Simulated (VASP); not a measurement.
GeO₂ (rutile): the PBEsol highest Γ mode (no LO-TO splitting) against the volume, with shape and ions relaxed at each volume; PBEsol's own equilibrium is at 9.419 Å³/atom. VASP (PAW), 520 eV cut-off, 6×6×9 Γ-centred mesh, Gaussian smearing of 0.010 eV, potentials Ge_d O.  Fit ln ω as a straight line in ln V.

| V (Å³/atom) | ln(ω/cm⁻¹) |
|---|---|
| 8.289 | 6.9022 |
| 8.571 | 6.8526 |
| 8.854 | 6.8047 |
| 9.137 | 6.7562 |
| 9.419 | 6.7087 |

Task: Fit the rows as the text says and predict the value at 9.702.

Result: The slope is -1.51, a mode Grüneisen parameter of 1.51. The line misses the rows by up to 0.0014 and gives 6.6650 at 9.702. The run gave 6.6640, -0.0010 from the line.

Left out are failed runs and those whose mesh is unfit for this quantity.

The compound is GeO2 in the rutile structure.
